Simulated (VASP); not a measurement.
# LaSbTe with LDA: from relaxation to properties, part 2 of 5

Wanted: the relaxed cell of LaSbTe and its properties. Left out of this account: 1 further run (phonons: its modes failed a check). The start is a computed cell from the Materials Project.

VASP 6.6.1; LDA; plane waves and PAW (La, Sb, Te).

Still holding for the runs below: The k-mesh is coarse for a metal.

So far. Step 2 (Relaxing cell and atoms (LDA)): It ends with a largest force of 0.004 eV/Å and a pressure of 0.01 GPa.

**3. Second relaxation**

The basis stayed that of the start cell while the cell moved. A rerun from the cell reached resets it; the error of the finite cutoff stays.

Contents of INCAR:

```
SYSTEM = LaSbTe
PREC = Accurate
ENCUT = 400
EDIFF = 1E-06
NELM = 100
ISMEAR = 0
SIGMA = 0.05
LREAL = .FALSE.
ALGO = Normal
GGA = CA
NBANDS = 28
LASPH = .TRUE.
LORBIT = 11
LWAVE = .FALSE.
LCHARG = .FALSE.
KPAR = 4
IBRION = 2
NSW = 60
ISIF = 3
EDIFFG = -0.01
```

Contents of POSCAR:

```
LaSbTe
1.0
    4.3633049741      0.0000000000      0.0000000000
    0.0000000000      4.3633049741      0.0000000000
    0.0000000000      0.0000000000      9.2502716957
La Sb Te
2 2 2
Direct
    0.0000000000      0.5000000000      0.7236935114
    0.5000000000      0.0000000000      0.2763064886
    0.0000000000      0.0000000000      0.0000000000
    0.5000000000      0.5000000000      0.0000000000
    0.0000000000      0.5000000000      0.3679052910
    0.5000000000      0.0000000000      0.6320947090
```

Contents of KPOINTS:

```
Automatic mesh
0
Gamma
5 5 2
0 0 0
```

The projector-augmented-wave data sets are La, Sb and Te (LDA family, release 64).

On the command line:

```bash
> mpirun -np 4 vasp_std
```

The program printed:

```text
[... set-up lines as in an earlier step ...]
 entering main loop
       N       E                     dE             d eps       ncg     rms          rms(c)
DAV:   1     0.396478348475E+03    0.39648E+03   -0.13283E+04   672   0.149E+03
DAV:   2     0.476678628799E+02   -0.34881E+03   -0.34080E+03   912   0.312E+02
DAV:   3    -0.291358322240E+02   -0.76804E+02   -0.74923E+02  1064   0.156E+02
DAV:   4    -0.358856270233E+02   -0.67498E+01   -0.66949E+01  1264   0.521E+01
DAV:   5    -0.364449244574E+02   -0.55930E+00   -0.55781E+00  1120   0.134E+01    0.707E+00
DAV:   6    -0.362158106265E+02    0.22911E+00   -0.23173E+00  1296   0.105E+01    0.410E+00
DAV:   7    -0.361755100043E+02    0.40301E-01   -0.27849E-01  1024   0.271E+00    0.124E+00
DAV:   8    -0.361732687782E+02    0.22412E-02   -0.45308E-02  1280   0.158E+00    0.387E-01
DAV:   9    -0.361733685526E+02   -0.99774E-04   -0.61643E-03  1176   0.455E-01    0.148E-01
DAV:  10    -0.361734400773E+02   -0.71525E-04   -0.10456E-03  1288   0.222E-01    0.651E-02
DAV:  11    -0.361734521558E+02   -0.12078E-04   -0.10699E-04  1192   0.586E-02    0.201E-02
DAV:  12    -0.361734533423E+02   -0.11865E-05   -0.24198E-05  1272   0.307E-02    0.791E-03
DAV:  13    -0.361734535445E+02   -0.20223E-06   -0.19661E-06   832   0.109E-02
   1 F= -.36173454E+02 E0= -.36171133E+02  d E =-.361735E+02
 curvature:   0.00 expect dE= 0.000E+00 dE for cont linesearch  0.000E+00
 trial: gam= 0.00000 g(F)=  0.262E-05 g(S)=  0.494E-06 ort = 0.000E+00 (trialstep = 0.100E+01)
 search vector abs. value=  0.312E-05
 reached required accuracy - stopping structural energy minimisation
```

Run time: 11 s. Hardware: 4 MPI ranks of AMD EPYC 7R43, shared host; peak memory 0.69 GiB.

From OUTCAR (step 3):

```text
  LATTYP: Found a simple tetragonal cell.
 ALAT       =     4.3633049741
 C/A-ratio  =     2.1200149315

 Found     12 irreducible k-points:

   dimension x,y,z NGX =    28 NGY =   28 NGZ =   60
   dimension x,y,z NGXF=    56 NGYF=   56 NGZF=  120

   ENCUT  =  400.0 eV  29.40 Ry    5.42 a.u.   7.12  7.12 15.08*2*pi/ulx,y,z

   NELECT =      44.0000    total number of electrons

 E-fermi :   7.8388

 k-point     1 :       0.0000    0.0000    0.0000
  band No.  band energies     occupation
    ...
     17       6.1119      2.00000
     18       6.1119      2.00000
     19       6.9110      2.00000
     20       7.3185      2.00000
     21       7.3185      2.00000
     22       8.1216      0.00000
     23       8.2095      0.00000
     24       9.6104      0.00000
     25       9.8111      0.00000
     26       9.9501      0.00000
    ...

 k-point     2 :       0.2000    0.0000    0.0000
  band No.  band energies     occupation
    ...
     17       5.8853      2.00000
     18       5.9649      2.00000
     19       5.9968      2.00000
     20       6.6457      2.00000
     21       7.3384      2.00000
     22       8.0952      0.00000
     23       8.9859      0.00000
     24       9.4628      0.00000
     25       9.4841      0.00000
     26       9.7413      0.00000
    ...

  Total        0.0043705      0.0043705      0.0048147      0.0000000      0.0000000      0.0000000
  in kB        0.0397609      0.0397609      0.0438017      0.0000000      0.0000000      0.0000000
  external PRESSURE =       0.0411079 kB  Pullay stress =       0.0000000 kB

  energy-cutoff  :      400.00
  volume of cell :      176.11
      direct lattice vectors                 reciprocal lattice vectors
     4.363304974  0.000000000  0.000000000     0.229184072  0.000000000  0.000000000
     0.000000000  4.363304974  0.000000000     0.000000000  0.229184072  0.000000000
     0.000000000  0.000000000  9.250271696     0.000000000  0.000000000  0.108104933

 POSITION                                       TOTAL-FORCE (eV/Angst)
 -----------------------------------------------------------------------------------
      0.00000      2.18165      6.69436         0.000000      0.000000     -0.005009
      2.18165      0.00000      2.55591         0.000000     -0.000000      0.005009
      0.00000      0.00000      0.00000         0.000000      0.000000      0.000000
      2.18165      2.18165      0.00000         0.000000     -0.000000      0.000000
      0.00000      2.18165      3.40322        -0.000000     -0.000000      0.001443
      2.18165      0.00000      5.84705         0.000000     -0.000000     -0.001443
 -----------------------------------------------------------------------------------
    total drift:                               -0.000000      0.000000      0.000000

  FREE ENERGIE OF THE ION-ELECTRON SYSTEM (eV)
  ---------------------------------------------------
  free  energy   TOTEN  =       -36.1734535445 eV

  energy  without entropy=      -36.1688128375  energy(sigma->0) =      -36.17113319

 total charge
# of ion       s       p       d       f       tot
--------------------------------------------------
    1        2.028   5.635   0.727   0.176   8.565
    2        2.028   5.635   0.727   0.176   8.565
    3        1.190   1.248   0.033   0.000   2.471
    4        1.190   1.248   0.033   0.000   2.471
    5        1.359   2.117   0.020   0.000   3.496
    6        1.359   2.117   0.020   0.000   3.496
--------------------------------------------------
tot          9.152  18.001   1.560   0.351  29.064

[... 5 parts as in an earlier step ...]

[... 6 further parts left out ...]
```

Little changed from the start: no atom moved by 0.005 Å and no cell edge by 0.1 %.

Numbers from this step:

| Property | Result |
| --- | --- |
| pressure | 0.004111 GPa |
| SCF cycles over all ionic steps | 13 |

It ends with a largest force of 0.005 eV/Å and a pressure of 0.00 GPa. The volume moved by under 0.01 %: the run met its threshold at the first step.

**4. Density, ELF and potential (LDA)**

The relaxed cell gets a fresh self-consistent run, on a basis set for its own volume, to fix the density and to check the remaining stress.

INCAR: that of step 3 with these lines changed.

```diff
@@ -14,7 +14,5 @@
 LWAVE = .FALSE.
-LCHARG = .FALSE.
-KPAR = 4
-IBRION = 2
-NSW = 60
-ISIF = 3
-EDIFFG = -0.01
+LCHARG = .TRUE.
+ISIF = 2
+LELF = .TRUE.
+LVHAR = .TRUE.
```

POSCAR is that of step 3.

KPOINTS is that of step 3.

On the command line:

```bash
> mpirun -np 4 vasp_std
```

The program printed:

```text
[banner, memory and clock lines left out]
running    4 mpi-ranks, on    1 nodes
 distrk:  each k-point on    4 cores,    1 groups
 distr:  one band on    1 cores,    4 groups

 POSCAR found type information on POSCAR LaSbTe
 POSCAR found :  3 types and       6 ions
 LDA part: xc-table for (Slater(with rela. corr.)+CA(PZ))
 , standard interpolation
 POSCAR, INCAR and KPOINTS ok, starting setup
 FFT: planning ... GRIDC
 FFT: planning ... GRID_SOFT
 FFT: planning ... GRID
 WAVECAR not read
 entering main loop
       N       E                     dE             d eps       ncg     rms          rms(c)
DAV:   1     0.396478348477E+03    0.39648E+03   -0.13283E+04   672   0.149E+03
DAV:   2     0.476678628798E+02   -0.34881E+03   -0.34080E+03   912   0.312E+02
DAV:   3    -0.291358322236E+02   -0.76804E+02   -0.74923E+02  1064   0.156E+02
DAV:   4    -0.358856270228E+02   -0.67498E+01   -0.66949E+01  1264   0.521E+01
DAV:   5    -0.364449244565E+02   -0.55930E+00   -0.55781E+00  1120   0.134E+01    0.707E+00
DAV:   6    -0.362158106261E+02    0.22911E+00   -0.23173E+00  1296   0.105E+01    0.410E+00
[... 1 cycle as in an earlier step ...]
DAV:   8    -0.361732687784E+02    0.22412E-02   -0.45308E-02  1280   0.158E+00    0.387E-01
DAV:   9    -0.361733685532E+02   -0.99775E-04   -0.61643E-03  1176   0.455E-01    0.148E-01
DAV:  10    -0.361734400776E+02   -0.71524E-04   -0.10456E-03  1288   0.222E-01    0.651E-02
DAV:  11    -0.361734521557E+02   -0.12078E-04   -0.10699E-04  1192   0.586E-02    0.201E-02
DAV:  12    -0.361734533422E+02   -0.11865E-05   -0.24198E-05  1272   0.307E-02    0.791E-03
DAV:  13    -0.361734535446E+02   -0.20231E-06   -0.19661E-06   832   0.109E-02
   1 F= -.36173454E+02 E0= -.36171133E+02  d E =-.464071E-02
```

The job ended after 12 s (4 MPI ranks; peak memory 0.48 GiB).

From OUTCAR (step 4):

```text
 Found     12 irreducible k-points:

   NELECT =      44.0000    total number of electrons

 E-fermi :   7.8388

  Total        0.0043705      0.0043705      0.0048146      0.0000000      0.0000000      0.0000000
  in kB        0.0397611      0.0397611      0.0438015      0.0000000      0.0000000      0.0000000
  external PRESSURE =       0.0411079 kB  Pullay stress =       0.0000000 kB

 POSITION                                       TOTAL-FORCE (eV/Angst)
 -----------------------------------------------------------------------------------
      0.00000      2.18165      6.69436         0.000000      0.000000     -0.005009
      2.18165      0.00000      2.55591         0.000000     -0.000000      0.005009
      0.00000      0.00000      0.00000         0.000000      0.000000      0.000000
      2.18165      2.18165      0.00000         0.000000      0.000000      0.000000
      0.00000      2.18165      3.40322         0.000000      0.000000      0.001443
      2.18165      0.00000      5.84705         0.000000      0.000000     -0.001443
 -----------------------------------------------------------------------------------
    total drift:                               -0.000000      0.000000      0.000000

  FREE ENERGIE OF THE ION-ELECTRON SYSTEM (eV)
  ---------------------------------------------------
  free  energy   TOTEN  =       -36.1734535446 eV

[... 18 parts as in an earlier step ...]
```

This step gave:

| Item | Value |
| --- | --- |
| electronic steps | 13 |

Valence electrons inside each PAW sphere by angular momentum. Sphere charges, by row:

```csv
atom,s (e),p (e),d (e),f (e),tot (e)
La1,2.028,5.635,0.727,0.176,8.565
La2,2.028,5.635,0.727,0.176,8.565
Sb3,1.19,1.248,0.033,0,2.471
Sb4,1.19,1.248,0.033,0,2.471
Te5,1.359,2.117,0.02,0,3.496
Te6,1.359,2.117,0.02,0,3.496
```

ELF in the ac plane at fractional y = 0.000, with atoms of La and Sb and Te within 0.2 Å of it. It is the smooth field of the valence electrons, not physical close to the nuclei.

Ten even steps from '0' (0.04) to '9' (0.90), each cell a mean:
```
77875200136887
99974100025899
99862000013799
87531000001368
43212344432123
11246788875311
01578998998731
13799877899852
13799865689852
02689877799851
01478999998630
00147899986310
00013456542100
00000123210000
00002578741000
00026999985100
00048965797200
00049864798200
21037988996111
65324788763246
99742122212589
99974100025899
88886210147888
67876310146876
```
Columns run along a (4.4 Å), rows up along c (9.3 Å). Atoms in or near the plane, at fractional coordinates: La at (0.50, 0.28), Sb at (0.00, 0.00), Te at (0.50, 0.63).

Valence density in the ac plane at fractional y = 0.000, with atoms of La and Sb and Te within 0.2 Å of it. It is the smooth field of the valence electrons, not physical close to the nuclei.

Ten even steps from '_' (-0.4 e/Å³) to '@' (1.6 e/Å³), each cell a mean:
```
..::----::::::::::::------..
--------::::::::::::::------
------::::::::::::::::::----
::::::::::::::::::::::::::::
::::::::::::::::::::::::::::
::::::::::----------::::::::
::::::::--==========--::::::
::::::--====--::--====--::::
::::::--==--..__..====--::::
::::::--====::..--==----::::
::::::::--==========--::::::
::::::::::----------::::::::
::::::::::::::--::::::::::::
::::::::::::----::::::::::::
::::::::::==++**++--::::::::
::::::::==##@@@@@@**==::::::
::::::--##@@##++%%@@++--::::
::::::--##@@**==%%@@++--::::
::::::--++@@@@@@@@##==::::::
::::::::--++******==--::::::
----::::::::------::::::----
--------::::::::::::::------
::------::::::::::::------::
__..----::::::::::::----::..
```
Columns run along a (4.4 Å), rows up along c (9.3 Å). Atoms in or near the plane, at fractional coordinates: La at (0.50, 0.28), Sb at (0.00, 0.00), Te at (0.50, 0.63).

Electrostatic potential energy in the ac plane at fractional y = 0.000, with atoms of La and Sb and Te within 0.2 Å of it. With pseudopotentials it is smooth inside the atoms' cores, unlike the true potential.

Ten even steps from '_' (-98 eV) to '@' (4 eV), each cell a mean:
```
__..==%%@@@@@@@@@@@@@@##--..
--==##@@@@@@@@@@@@@@@@%%**==
%%%%@@@@@@@@@@@@@@@@@@@@@@%%
@@@@@@@@@@@@@@@@@@@@@@@@@@@@
@@@@@@@@@@@@@@@@@@@@@@@@@@@@
@@@@@@@@@@@@@@@@@@@@@@@@@@@@
@@@@@@@@@@##++++**%%@@@@@@@@
@@@@@@@@##--..__::++%%@@@@@@
@@@@@@@@**::______--##@@@@@@
@@@@@@@@##--..__..==%%@@@@@@
@@@@@@@@%%**====++##@@@@@@@@
@@@@@@@@@@@@%%%%%%@@@@@@@@@@
@@@@@@@@@@@@@@@@@@@@@@@@@@@@
@@@@@@@@@@@@@@@@@@@@@@@@@@@@
@@@@@@@@@@%%######%%@@@@@@@@
@@@@@@@@%%++--::==**%%@@@@@@
@@@@@@%%**::______==##@@@@@@
@@@@@@%%**::______--##@@@@@@
@@@@@@%%##==::..::**%%@@@@@@
@@@@@@@@%%##****##%%@@@@@@@@
@@@@@@@@@@@@@@%%@@@@@@@@@@@@
**##%%@@@@@@@@@@@@@@@@@@%%**
..::++%%@@@@@@@@@@@@@@##==::
____--##@@@@@@@@@@@@@@**::__
```
Columns run along a (4.4 Å; values clipped at the 3rd and 97th percentile), rows up along c (9.3 Å). Atoms in or near the plane, at fractional coordinates: La at (0.50, 0.28), Sb at (0.00, 0.00), Te at (0.50, 0.63).

In this run the pressure is 0.00 GPa, small enough to go on.

[end of part 2 of 5]

[Lines on the potential files, build, host, timing and source positions are cut from VASP's logs without a mark.]

[Logs are printed without paths, hosts, clocks, repeated set-up lines and the standing remarks that a program may print on its own settings, such as how far it seeks lower states.]

[Hosts, paths, dates, database ids (printed as entryN), source tags and the programs' standing remarks are cut or masked in the printed files.]

[A measured line is paired with the nearest computed mode of its activity, which favours agreement.]

[In band tables of VASP the shares of atoms and orbitals are scaled to a sum of 1 inside the atoms' spheres.]
